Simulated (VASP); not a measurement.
Data:

```
CELL_PARAMETERS angstrom
      1.34901    -2.31342     0.00000
      1.34901     2.31342     0.00000
      0.00000     0.00000     4.85334
ATOMIC_POSITIONS crystal
  Zn 0.33333 0.66667 0.25000
  Zn 0.66667 0.33333 0.75000
```

Computed with PBE GGA, VASP's PBE PAW potentials (set 64) (plane waves; VASP 6.6.1). Settings: 480 eV cut-off, 14×14×8 Γ-centred mesh, first-order Methfessel-Paxton smearing of 0.10 eV, potentials Zn.

Estimate the energy per atom (σ→0), band gap (on the k-mesh) with the smallest direct gap where there is one.

| Item | Value |
|---|---|
| band gap (on the k-mesh) | none (metal, semimetal or under 0.01 eV) |
| energy per atom (σ→0) | -1.106 eV/atom |

Only differences to runs with the same potentials and settings are physical.

The compound is Zn in the hcp structure. This cell was strained or had an atom moved on purpose.
